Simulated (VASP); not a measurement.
Computed with optB86b-vdW, VASP's PBE PAW potentials (set 64) (plane waves; VASP).

VASP input:

**INCAR**
```
! general
SYSTEM   = Cr
PREC     = Accurate
ENCUT    = 520
LREAL    = F
LASPH    = T

! electronic loop
EDIFF    = 1E-7
NELM     = 100
ALGO     = Normal
LMAXMIX  = 4

! smearing
ISMEAR   = 1
SIGMA    = 0.1

! functional
GGA      = MK
LUSE_VDW = T
AGGAC    = 0.0
PARAM1   = 0.1234
PARAM2   = 1.0

! ions
ISIF     = 2

! output
LWAVE    = F
LCHARG   = F
```

File KPOINTS:
```
Automatic mesh
0
gamma
13 13 13
0 0 0
```

File POSCAR:
```
Cr
1.0
  2.8246874934   0.0000000000   0.0000000000
  0.0000000000   2.8246874934   0.0000000000
  0.0000000000   0.0000000000   2.8246874934
Cr
2
direct
  0.0000000000   0.0000000000   0.0000000000
  0.5000000000   0.5000000000   0.5000000000
```

POTCAR, in this order: Cr_pv (PBE.64 set). Program: vasp_std.

Output of the run:

**OSZICAR**
```
       N       E                     dE             d eps       ncg     rms          rms(c)
DAV:   1     0.238085969323E+03    0.23809E+03   -0.14442E+04  2688   0.185E+03
DAV:   2    -0.795586281217E+01   -0.24604E+03   -0.24410E+03  2824   0.503E+02
DAV:   3    -0.165698660680E+02   -0.86140E+01   -0.84097E+01  3424   0.104E+02
DAV:   4    -0.166925508212E+02   -0.12268E+00   -0.12264E+00  3176   0.130E+01
DAV:   5    -0.166957839067E+02   -0.32331E-02   -0.32330E-02  3680   0.168E+00    0.189E+01
DAV:   6    -0.134966162098E+02    0.31992E+01   -0.18457E+01  2824   0.522E+01    0.257E+00
DAV:   7    -0.134681000055E+02    0.28516E-01   -0.16813E-01  2896   0.490E+00    0.154E+00
DAV:   8    -0.134483982144E+02    0.19702E-01   -0.20212E-02  3328   0.200E+00    0.136E-01
DAV:   9    -0.134482797921E+02    0.11842E-03   -0.20879E-03  3304   0.507E-01    0.857E-02
DAV:  10    -0.134483358900E+02   -0.56098E-04   -0.38526E-04  3168   0.254E-01    0.802E-02
DAV:  11    -0.134482630179E+02    0.72872E-04   -0.50394E-04  2832   0.278E-01    0.134E-02
DAV:  12    -0.134482629142E+02    0.10373E-06   -0.44336E-06  3472   0.223E-02    0.982E-03
DAV:  13    -0.134482634800E+02   -0.56580E-06   -0.53900E-07  3032   0.950E-03    0.758E-04
DAV:  14    -0.134482638228E+02   -0.34275E-06   -0.94665E-09  1400   0.107E-03    0.600E-04
DAV:  15    -0.134482637453E+02    0.77475E-07   -0.85785E-09  1384   0.108E-03
   1 F= -.13448264E+02 E0= -.13448426E+02  d E =0.486750E-03
```

File OUTCAR:
```
------------------------ aborting loop because EDIFF is reached ----------------------------------------
  FORCE on cell =-STRESS in cart. coord.  units (eV):
  Direction    XX          YY          ZZ          XY          YZ          ZX
  --------------------------------------------------------------------------------------
  Total        0.0540329      0.0540329      0.0540329     -0.0000000      0.0000000     -0.0000000
  in kB        3.8411157      3.8411157      3.8411157     -0.0000000      0.0000000     -0.0000000
  external PRESSURE =       3.8411157 kB  Pullay stress =       0.0000000 kB
  volume of cell :       22.54
      direct lattice vectors                 reciprocal lattice vectors
     2.824687493  0.000000000  0.000000000     0.354021463  0.000000000  0.000000000
     0.000000000  2.824687493  0.000000000     0.000000000  0.354021463  0.000000000
     0.000000000  0.000000000  2.824687493     0.000000000  0.000000000  0.354021463
 POSITION                                       TOTAL-FORCE (eV/Angst)
 -----------------------------------------------------------------------------------
      0.00000      0.00000      0.00000        -0.000000     -0.000000     -0.000000
      1.41234      1.41234      1.41234         0.000000      0.000000      0.000000
 -----------------------------------------------------------------------------------
    total drift:                                0.000000      0.000000     -0.000000
  FREE ENERGIE OF THE ION-ELECTRON SYSTEM (eV)
  ---------------------------------------------------
  free  energy   TOTEN  =       -13.4482637453 eV

  energy  without entropy=      -13.4487504948  energy(sigma->0) =      -13.44842600
```
(Selected blocks of OUTCAR.)

The crystal is bcc Cr in its two-atom cubic cell, run here without magnetic order. It was relaxed first, which changed the volume by -6 %. The run is not spin-polarised, so no magnetic state was tried.
